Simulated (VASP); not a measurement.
# SrCd (Pm-3m) in VASP: a series of runs

Runs on SrCd. Level: PBEsol. Tasks: single point.

All numbers are computed with VASP 6.6.1; they aren't measurements. Logs are shortened: lines on timing, memory, paths and dates and some standing lists are left out, and cuts for length are marked.

### 1 The cell of the first run

Symmetry: Pm-3m, No. 221, cubic system. The conventional cell has a = 3.919 Å, b = 3.919 Å, c = 3.919 Å, α = 90.00°, β = 90.00°, γ = 90.00°. Within 4.5 Å of Sr (site symmetry m-3m) lie 8 Cd at 3.39 Å and 6 Sr at 3.92 Å. Within 4.5 Å of Cd (site symmetry m-3m) lie 8 Sr at 3.39 Å and 6 Cd at 3.92 Å.

### 2 Single point, PBEsol (30.09 Å³/atom)

INCAR reads:

```
PREC = Accurate
ENCUT = 520
EDIFF = 1E-7
ISMEAR = 0
SIGMA = 0.05
LREAL = False
LASPH = True
NELM = 80
ALGO = Normal
ISIF = 2
LWAVE = False
LCHARG = True
GGA = PS
LELF = True
LVHAR = True
NBANDS = 18
```

KPOINTS reads:

```
Automatic mesh
0
Gamma
  8 8 8
```

POSCAR reads:

```
SrCd
1.0
    3.9188457600      0.0000000000      0.0000000000
    0.0000000000      3.9188457600      0.0000000000
    0.0000000000      0.0000000000      3.9188457600
Sr Cd
1 1
Direct
    0.0000000000      0.0000000000      0.0000000000
    0.5000000000      0.5000000000      0.5000000000
```

Potentials or basis: VASP PAW PBE potentials, release 64 (Sr_sv, Cd).

Command:

```
> cat potpaw_PBE.64/Sr_sv/POTCAR potpaw_PBE.64/Cd/POTCAR > POTCAR
> mpirun -np 1 vasp_std > vasp.out
```

OUTCAR:

```text
PREC = Accurate
   ENCUT = 520
   EDIFF = 1E-7
   ISMEAR = 0
   LREAL = False
   LASPH = True
   NELM = 80
   ISIF = 2
   GGA = PS

 ion  position               nearest neighbor table
   1  0.000  0.000  0.000-   2 3.39   2 3.39   2 3.39   2 3.39   2 3.39   2 3.39   2 3.39   2 3.39

   2  0.500  0.500  0.500-   1 3.39   1 3.39   1 3.39   1 3.39   1 3.39   1 3.39   1 3.39   1 3.39

  LATTYP: Found a simple cubic cell.
 ALAT       =     3.9188457600

  Lattice vectors:

 A1 = (   3.9188457600,   0.0000000000,   0.0000000000)
 A2 = (   0.0000000000,   3.9188457600,   0.0000000000)
 A3 = (   0.0000000000,   0.0000000000,   3.9188457600)

Analysis of symmetry for initial positions (statically):
=====================================================================
 Subroutine PRICEL returns:
 Original cell was already a primitive cell.

 Routine SETGRP: Setting up the symmetry group for a
 simple cubic supercell.

 Subroutine GETGRP returns: Found 48 space group operations
 (whereof 48 operations were pure point group operations)
 out of a pool of 48 trial point group operations.

The static configuration has the point symmetry O_h .

Analysis of symmetry for dynamics (positions and initial velocities):
=====================================================================
 Subroutine PRICEL returns:
 Original cell was already a primitive cell.

 Routine SETGRP: Setting up the symmetry group for a
 simple cubic supercell.

 Subroutine GETGRP returns: Found 48 space group operations
 (whereof 48 operations were pure point group operations)
 out of a pool of 48 trial point group operations.

The dynamic configuration has the point symmetry O_h .

 Subroutine INISYM returns: Found 48 space group operations
 (whereof 48 operations are pure point group operations),
 and found     1 'primitive' translations

----------------------------------------------------------------------------------------

                                     Primitive cell

  volume of cell :      60.1831

  direct lattice vectors                    reciprocal lattice vectors
     3.918845760  0.000000000  0.000000000     0.255177177  0.000000000  0.000000000
     0.000000000  3.918845760  0.000000000     0.000000000  0.255177177  0.000000000
     0.000000000  0.000000000  3.918845760     0.000000000  0.000000000  0.255177177

  length of vectors
     3.918845760  3.918845760  3.918845760     0.255177177  0.255177177  0.255177177

  position of ions in fractional coordinates (direct lattice)
     0.000000000  0.000000000  0.000000000
     0.500000000  0.500000000  0.500000000

  ion indices of the primitive-cell ions
   primitive index   ion index
                 1           1
                 2           2

----------------------------------------------------------------------------------------

 KPOINTS: Automatic mesh

Automatic generation of k-mesh.
 Grid dimensions read from file:
 generate k-points for:    8    8    8

 Generating k-lattice:

  Cartesian coordinates                     Fractional coordinates (reciprocal lattice)
     0.031897147  0.000000000  0.000000000     0.125000000  0.000000000  0.000000000
     0.000000000  0.031897147  0.000000000     0.000000000  0.125000000  0.000000000
     0.000000000  0.000000000  0.031897147     0.000000000  0.000000000  0.125000000

  Length of vectors
     0.031897147  0.031897147  0.031897147

  Shift w.r.t. Gamma in fractional coordinates (k-lattice)
     0.000000000  0.000000000  0.000000000

 Subroutine IBZKPT returns following result:
 ===========================================

 Found     35 irreducible k-points:

 Following reciprocal coordinates:
            Coordinates               Weight
  0.000000  0.000000  0.000000      1.000000
  0.125000  0.000000  0.000000      6.000000
  0.250000  0.000000  0.000000      6.000000
  0.375000  0.000000  0.000000      6.000000
  0.500000  0.000000  0.000000      3.000000
  0.125000  0.125000  0.000000     12.000000
[... 16 lines left out ...]
  0.375000  0.375000  0.125000     24.000000
  0.500000  0.375000  0.125000     24.000000
 [... further k-points ...]
   k-points           NKPTS =     35   k-points in BZ     NKDIM =     35   number of bands    NBANDS=     18
   number of dos      NEDOS =    301   number of ions     NIONS =      2
   total plane-waves  NPLWV =  27000
   dimension x,y,z NGX =    30 NGY =   30 NGZ =   30
   dimension x,y,z NGXF=    60 NGYF=   60 NGZF=   60
   ions per type =               1   1
   NGX,Y,Z   is equivalent  to a cutoff of  12.73, 12.73, 12.73 a.u.
   NGXF,Y,Z  is equivalent  to a cutoff of  25.45, 25.45, 25.45 a.u.
 SYSTEM =  unknown system
   PREC   = accura    normal or accurate (medium, high low for compatibility)
   ISTART =      0    job   : 0-new  1-cont  2-samecut
   ICHARG =      2    charge: 1-file 2-atom 10-const
   ISPIN  =      1    spin polarized calculation?
   LNONCOLLINEAR =      F non collinear calculations
   LSORBIT =      F    spin-orbit coupling
   LASPH  =      T    aspherical Exc in radial PAW
   ENCUT  =  520.0 eV  38.22 Ry    6.18 a.u.   7.29  7.29  7.29*2*pi/ulx,y,z
   NELM   =     80;   NELMIN=  2; NELMDL= -5     # of ELM steps
   EDIFF  = 0.1E-06   stopping-criterion for ELM
   LREAL  =      F    real-space projection
   EDIFFG = 0.1E-05   stopping-criterion for IOM
   NSW    =      0    number of steps for IOM
   IBRION =     -1    ionic relax: 0-MD 1-quasi-New 2-CG
   NFREE  =      0    steps in history (QN), initial steepest desc. (CG)
   ISIF   =      2    stress and relaxation
   ISYM   =      2    0-nonsym 1-usesym 2-fastsym
   POTIM  = 0.5000    time-step for ionic-motion
   TEBEG  =    0.0;   TEEND  =   0.0 temperature during run
   PSTRESS=    0.0 pullay stress
   NELECT =      22.0000    total number of electrons
   NUPDOWN=      -1.0000    fix difference up-down
   EMIN   =  10.00;   EMAX   =-10.00  energy-range for DOS
   EFERMI =   0.00;   METHOD = LEGACY
   ISMEAR =     0;   SIGMA  =   0.05  broadening in eV -4-tet -1-fermi 0-gaus
   EFERMI_NEDOS =   21; number of points for ismear=-14 and -15
   IALGO  =     38    algorithm
   IMIX   =      4    mixing-type and parameters
     AMIX     =   0.40;   BMIX     =  1.00
     AMIX_MAG =   1.60;   BMIX_MAG =  1.00
  volume/ion in A,a.u.               =      30.09       203.07
  Fermi-wavevector in a.u.,A,eV,Ry     =   1.170552  2.212023 18.642609  1.370193
  Thomas-Fermi vector in A             =   2.307009
   LORBIT       =      0    0 simple, 1 ext, 2 COOP (PROOUT), +10 PAW based schemes
   GGA     = PS    functional components
   LHFCALC =     F    Hartree Fock is set to
   AEXX    =    0.0000 exact exchange contribution
   IVDW    =     0    specifies the selected vdW correction
   LEPSILON=     F    determine dielectric tensor
   LRPA    =     F    only Hartree local field effects (RPA)
 non-spin polarized calculation
 Gauss-broadening in eV      SIGMA  =   0.05
  energy-cutoff  :      520.00
  volume of cell :       60.18
 maximum number of plane-waves:      1647
 NGX is ok and might be reduce to    30
   NGX = 15   NGY = 15   NGZ = 15

 number of electron      22.0000013 magnetization

 Free energy of the ion-electron system (eV)
  ---------------------------------------------------
  ext. energy  EPLUGINS =         0.00000000
  ---------------------------------------------------
  free energy    TOTEN  =        -3.65888392 eV

  energy without entropy =       -3.65572292  energy(sigma->0) =       -3.65730342

 E-fermi :   2.5067     XC(G=0):  -9.5584

 val. band max:        2.4892126096   @ k =   0.5000   0.5000   0.0000
 cond. band min:       2.5188778161   @ k =   0.2500   0.2500   0.0000
 fundamental gap:      0.0296652065
 Fermi energy:         2.5067296214

 k-point     1 :       0.0000    0.0000    0.0000
  band No.  band energies     occupation
      1     -33.0869      2.00000
      2     -15.0445      2.00000
      3     -15.0445      2.00000
      4     -15.0445      2.00000
      5      -6.2510      2.00000
      6      -6.2510      2.00000
[... 10 lines left out ...]
     17       7.9334      0.00000
     18       7.9334      0.00000

 k-point     2 :       0.1250    0.0000    0.0000
  band No.  band energies     occupation
      1     -33.0845      2.00000
      2     -15.0893      2.00000
      3     -15.0414      2.00000
      4     -15.0414      2.00000
      5      -6.2459      2.00000
      6      -6.2206      2.00000
[... 10 lines left out ...]
     17       8.5900      0.00000
     18       8.5900      0.00000

 k-point     3 :       0.2500    0.0000    0.0000
  band No.  band energies     occupation
      1     -33.0786      2.00000
      2     -15.1950      2.00000
      3     -15.0339      2.00000
      4     -15.0339      2.00000
      5      -6.2335      2.00000
      6      -6.1473      2.00000
[... 10 lines left out ...]
     17       9.6947      0.00000
     18       9.6947      0.00000

 k-point     4 :       0.3750    0.0000    0.0000
  band No.  band energies     occupation
      1     -33.0728      2.00000
      2     -15.2975      2.00000
      3     -15.0264      2.00000
      4     -15.0264      2.00000
      5      -6.2210      2.00000
      6      -6.0948      2.00000
[... 10 lines left out ...]
     17      10.1464      0.00000
     18      10.9537      0.00000

 k-point     5 :       0.5000    0.0000    0.0000
  band No.  band energies     occupation
      1     -33.0704      2.00000
      2     -15.3391      2.00000
      3     -15.0233      2.00000
      4     -15.0233      2.00000
      5      -6.2158      2.00000
      6      -6.0995      2.00000
[... 10 lines left out ...]
     17       9.8177      0.00000
     18      10.8314      0.00000

 k-point     6 :       0.1250    0.1250    0.0000
  band No.  band energies     occupation
      1     -33.0821      2.00000
      2     -15.0901      2.00000
      3     -15.0808      2.00000
      4     -15.0381      2.00000
      5      -6.2292      2.00000
      6      -6.2027      2.00000
[... 10 lines left out ...]
     17       8.3411      0.00000
     18       9.2199      0.00000

 k-point     7 :       0.2500    0.1250    0.0000
  band No.  band energies     occupation
      1     -33.0763      2.00000
      2     -15.1897      2.00000
      3     -15.0756      2.00000
      4     -15.0301      2.00000
      5      -6.2142      2.00000
      6      -6.1345      2.00000
[... 10 lines left out ...]
     17       8.9044      0.00000
     18      10.1736      0.00000

 k-point     8 :       0.3750    0.1250    0.0000
  band No.  band energies     occupation
      1     -33.0705      2.00000
      2     -15.2903      2.00000
      3     -15.0665      2.00000
      4     -15.0221      2.00000
      5      -6.2030      2.00000
      6      -6.1164      2.00000
[... 10 lines left out ...]
     17       9.7321      0.00000
     18      10.5357      0.00000
[... 229 lines left out ...]
     17       9.7754      0.00000
     18      10.5236      0.00000

 k-point    20 :       0.2500    0.2500    0.1250
  band No.  band energies     occupation
      1     -33.0683      2.00000
      2     -15.1785      2.00000
      3     -15.1629      2.00000
      4     -15.0616      2.00000
      5      -6.1554      2.00000
      6      -6.1337      2.00000
[... 10 lines left out ...]
     17       8.7323      0.00000
     18      10.2936      0.00000

 k-point    21 :       0.3750    0.2500    0.1250
  band No.  band energies     occupation
      1     -33.0627      2.00000
      2     -15.2670      2.00000
      3     -15.1571      2.00000
      4     -15.0516      2.00000
      5      -6.1685      2.00000
      6      -6.1433      2.00000
[... 10 lines left out ...]
     17       8.9617      0.00000
     18      10.1507      0.00000

 k-point    22 :       0.5000    0.2500    0.1250
  band No.  band energies     occupation
      1     -33.0603      2.00000
      2     -15.3059      2.00000
      3     -15.1518      2.00000
      4     -15.0474      2.00000
      5      -6.1831      2.00000
      6      -6.1401      2.00000
[... 10 lines left out ...]
     17       9.0896      0.00000
     18      10.0741      0.00000

 k-point    23 :       0.3750    0.3750    0.1250
  band No.  band energies     occupation
      1     -33.0571      2.00000
      2     -15.2538      2.00000
      3     -15.2463      2.00000
      4     -15.0410      2.00000
      5      -6.2049      2.00000
      6      -6.1353      2.00000
[... 10 lines left out ...]
     17       8.9280      0.00000
     18       9.5792      0.00000

 k-point    24 :       0.5000    0.3750    0.1250
  band No.  band energies     occupation
      1     -33.0548      2.00000
      2     -15.2878      2.00000
      3     -15.2431      2.00000
      4     -15.0366      2.00000
      5      -6.2200      2.00000
      6      -6.1391      2.00000
[... 10 lines left out ...]
     17       9.0965      0.00000
     18       9.7415      0.00000

 [... further k-points ...]
[... 5 lines left out ...]
  --------------------------------------------------------------------------------------
  -------------------------------------------------------------------------------------
  Total        0.5272237      0.5272237      0.5272237     -0.0000000      0.0000000     -0.0000000
  in kB       14.0356015     14.0356015     14.0356015     -0.0000000      0.0000000     -0.0000000
  external PRESSURE =      14.0356015 kB  Pullay stress =       0.0000000 kB

 VOLUME and BASIS-vectors are now :
 -----------------------------------------------------------------------------
  energy-cutoff  :      520.00
  volume of cell :       60.18
      direct lattice vectors                 reciprocal lattice vectors
     3.918845760  0.000000000  0.000000000     0.255177177  0.000000000  0.000000000
     0.000000000  3.918845760  0.000000000     0.000000000  0.255177177  0.000000000
     0.000000000  0.000000000  3.918845760     0.000000000  0.000000000  0.255177177

 POSITION                                       TOTAL-FORCE (eV/Angst)
 -----------------------------------------------------------------------------------
      0.00000      0.00000      0.00000         0.000000      0.000000      0.000000
      1.95942      1.95942      1.95942         0.000000      0.000000      0.000000
 -----------------------------------------------------------------------------------
    total drift:                                0.000000      0.000000      0.000000

  FREE ENERGIE OF THE ION-ELECTRON SYSTEM (eV)
  ---------------------------------------------------
  free  energy   TOTEN  =        -3.6588839206 eV

  energy  without entropy=       -3.6557229168  energy(sigma->0) =       -3.65730342
```

It took 56 s on 1 thread of Intel Xeon 8259CL, shared host; peak memory 0.19 GiB.

What came out:

| Property | Result |
| --- | --- |
| Free energy | -3.6589 eV |
| Pressure | 1.4 GPa |
| Band gap on the k mesh | zero (bands 11 and 12 overlap by 2.25 eV) |

Caveat: the PAW data sets were made with another functional, which shifts forces and pressure a little.

### 3 Single point, PBEsol (30.72 Å³/atom)

This run uses another cell than the first one, of 30.72 Å³/atom.

INCAR reads:

```
PREC = Accurate
ENCUT = 520
EDIFF = 1E-6
ISMEAR = 0
SIGMA = 0.05
LREAL = F
LASPH = T
NELM = 80
ALGO = Normal
ISIF = 2
LWAVE = F
LCHARG = F
GGA = PS
NBANDS = 18
```

KPOINTS is that of step 2.

POSCAR reads:

```
SrCd
1.0
    3.9458731366      0.0000000000      0.0000000000
    0.0000000000      3.9458731366      0.0000000000
    0.0000000000      0.0000000000      3.9458731366
Sr Cd
1 1
Direct
    0.0000000000      0.0000000000      0.0000000000
    0.5000000000      0.5000000000      0.5000000000
```

Potentials or basis: VASP PAW PBE potentials, release 64 (Sr_sv, Cd).

Command:

```
> cat potpaw_PBE.64/Sr_sv/POTCAR potpaw_PBE.64/Cd/POTCAR > POTCAR
> mpirun -np 1 vasp_std > vasp.out
```

OUTCAR:

```text
PREC = Accurate
   ENCUT = 520
   EDIFF = 1E-6
   ISMEAR = 0
   LREAL = F
   LASPH = T
   NELM = 80
   ISIF = 2
   GGA = PS

 ion  position               nearest neighbor table
   1  0.000  0.000  0.000-   2 3.42   2 3.42   2 3.42   2 3.42   2 3.42   2 3.42   2 3.42   2 3.42

   2  0.500  0.500  0.500-   1 3.42   1 3.42   1 3.42   1 3.42   1 3.42   1 3.42   1 3.42   1 3.42

  LATTYP: Found a simple cubic cell.
 ALAT       =     3.9458731366

  Lattice vectors:

[... 191 lines left out ...]
      4     -15.1884      2.00000
      5      -6.3185      2.00000
      6      -6.3185      2.00000
[... 481 lines left out ...]
      5      -6.2915      2.00000
      6      -6.2147      2.00000
[... 10 lines left out ...]
     17       8.8958      0.00000
     18       9.4957      0.00000

 [... further k-points ...]
[... 5 lines left out ...]
  --------------------------------------------------------------------------------------
  -------------------------------------------------------------------------------------
  Total        0.2715702      0.2715702      0.2715702      0.0000000      0.0000000      0.0000000
  in kB        7.0821198      7.0821198      7.0821198      0.0000000      0.0000000      0.0000000
  external PRESSURE =       7.0821198 kB  Pullay stress =       0.0000000 kB

 VOLUME and BASIS-vectors are now :
 -----------------------------------------------------------------------------
  energy-cutoff  :      520.00
  volume of cell :       61.44
      direct lattice vectors                 reciprocal lattice vectors
     3.945873137  0.000000000  0.000000000     0.253429334  0.000000000  0.000000000
     0.000000000  3.945873137  0.000000000     0.000000000  0.253429334  0.000000000
     0.000000000  0.000000000  3.945873137     0.000000000  0.000000000  0.253429334

 POSITION                                       TOTAL-FORCE (eV/Angst)
 -----------------------------------------------------------------------------------
      0.00000      0.00000      0.00000         0.000000      0.000000      0.000000
      1.97294      1.97294      1.97294         0.000000      0.000000      0.000000
 -----------------------------------------------------------------------------------
    total drift:                                0.000000      0.000000      0.000000

  FREE ENERGIE OF THE ION-ELECTRON SYSTEM (eV)
  ---------------------------------------------------
  free  energy   TOTEN  =        -3.6671405235 eV

  energy  without entropy=       -3.6640821616  energy(sigma->0) =       -3.66561134
```

OSZICAR:

```text
N       E                     dE             d eps       ncg     rms          rms(c)
DAV:   1     0.133575537625E+03    0.13358E+03   -0.11316E+04  1260   0.116E+03
DAV:   2     0.929793264496E+00   -0.13265E+03   -0.12881E+03  1360   0.284E+02
DAV:   3    -0.378937754647E+01   -0.47192E+01   -0.46940E+01  1898   0.500E+01
DAV:   4    -0.385614664578E+01   -0.66769E-01   -0.66443E-01  1522   0.456E+00
DAV:   5    -0.385747442438E+01   -0.13278E-02   -0.13263E-02  1720   0.463E-01    0.183E+01
DAV:   6    -0.367673691920E+01    0.18074E+00   -0.60786E-01  1396   0.633E+00    0.968E+00
DAV:   7    -0.366816915491E+01    0.85678E-02   -0.47225E-02  1456   0.160E+00    0.176E+00
DAV:   8    -0.366713112338E+01    0.10380E-02   -0.60644E-03  1770   0.768E-01    0.212E-01
DAV:   9    -0.366711809307E+01    0.13030E-04   -0.46028E-04  1770   0.136E-01    0.304E-02
DAV:  10    -0.366713454355E+01   -0.16450E-04   -0.36526E-05  1890   0.312E-02    0.167E-02
DAV:  11    -0.366714071621E+01   -0.61727E-05   -0.34221E-06  1448   0.138E-02    0.624E-03
DAV:  12    -0.366714052351E+01    0.19270E-06   -0.23900E-07   790   0.350E-03
   1 F= -.36671405E+01 E0= -.36656113E+01  d E =-.305836E-02
```

Run time: 56 s. Hardware: 1 thread of Intel Xeon 8259CL, shared host; peak memory 0.19 GiB.

Results:

```
Free energy            : -3.6671 eV
Pressure               : 0.7 GPa
Band gap on the k mesh : zero (bands 11 and 12 overlap by 2.21 eV)
```

Caveat: the PAW data sets were made with another functional, which shifts forces and pressure a little.

The gap in the log of VASP goes by the Fermi energy; the results here count the filled bands.